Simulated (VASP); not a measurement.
LaP in VASP 6.6.1, single-point calculation

INCAR

```
LWAVE = .FALSE.
ENCUT = 100
LASPH = .TRUE.
NELM = 59
PREC = Accurate
ISIF = 2
LCHARG = .FALSE.
SIGMA = 0.02
EDIFF = 1E-7
NSW = 0
LREAL = .FALSE.
GGA = PE
ISMEAR = -1
NBANDS = 15
IBRION = -1
```

KPOINTS

```
KPOINTS created by Atomic Simulation Environment
0
Gamma
6 6 6
0 0 0
```

POSCAR

```
La P
 1.0000000000000000
     0.0000000000000000    3.1505885351999998    3.5691521178999999
     3.1505885351999998    0.0000000000000000    3.5691521178999999
     3.1505885351999998    3.1505885351999998    0.0000000000000000
 La  P
   1   1
Cartesian
  0.0000000000000000  0.0000000000000000  0.0000000000000000
  1.5752942675999999  1.5752942675999999  1.7845760589499997
```

The recommended PBE PAW datasets give the neutral cell 16 valence electrons.

Command

```
mpirun -np 1 vasp_std
```

OSZICAR

```
N       E                     dE             d eps       ncg     rms          rms(c)
DAV:   1     0.139045445626E+02    0.13905E+02   -0.26703E+03  1087   0.265E+02
DAV:   2    -0.127144706883E+02   -0.26619E+02   -0.25745E+02  1292   0.870E+01
DAV:   3    -0.133791492808E+02   -0.66468E+00   -0.66367E+00  1210   0.131E+01
DAV:   4    -0.133853204415E+02   -0.61712E-02   -0.61705E-02  1236   0.119E+00
DAV:   5    -0.133854617034E+02   -0.14126E-03   -0.14126E-03  1263   0.147E-01    0.216E+01
DAV:   6    -0.123037443755E+02    0.10817E+01   -0.15102E+00   998   0.636E+00    0.125E+01
DAV:   7    -0.122611377766E+02    0.42607E-01   -0.61785E-01  1166   0.405E+00    0.296E+00
DAV:   8    -0.122551019836E+02    0.60358E-02   -0.67235E-02  1145   0.125E+00    0.514E-01
DAV:   9    -0.122550522097E+02    0.49774E-04   -0.53048E-03  1271   0.362E-01    0.172E-01
DAV:  10    -0.122554227447E+02   -0.37053E-03   -0.61310E-04  1159   0.126E-01    0.507E-02
DAV:  11    -0.122555189503E+02   -0.96206E-04   -0.28794E-04  1174   0.879E-02    0.327E-02
DAV:  12    -0.122555153428E+02    0.36075E-05   -0.25645E-05  1250   0.287E-02    0.194E-02
DAV:  13    -0.122555163957E+02   -0.10529E-05   -0.88121E-06  1257   0.134E-02    0.702E-03
DAV:  14    -0.122555169913E+02   -0.59554E-06   -0.19183E-06  1180   0.602E-03    0.256E-03
DAV:  15    -0.122555168630E+02    0.12827E-06   -0.10366E-07  1071   0.149E-03    0.194E-03
DAV:  16    -0.122555170300E+02   -0.16701E-06   -0.49005E-08   842   0.121E-03    0.937E-04
DAV:  17    -0.122555169566E+02    0.73393E-07   -0.91578E-09   653   0.484E-04
   1 F= -.12255517E+02 E0= -.12255517E+02  d E =-.273124E-11
```

It converged. Results: gap between bands v and c on the k mesh 1.07 eV; least direct gap on the k mesh 1.10 eV; pressure -55.6 GPa. Band v is the last that the valence electrons fill when counted band by band, and c is the next.

Q: What is wrong with this input?

A: Cutoff far too low. On sound settings PBE gives a gap of 1.20 eV on its mesh and a pressure of 0.7 GPa for the intended cell. This run's energy (σ→0) differs from it by 124 meV an atom.

The VASP run behind this (2 atoms in its input) needed 5.3 s of wall time on one MPI rank of Intel Xeon Platinum 8488C. The host was shared, so the time is rough.
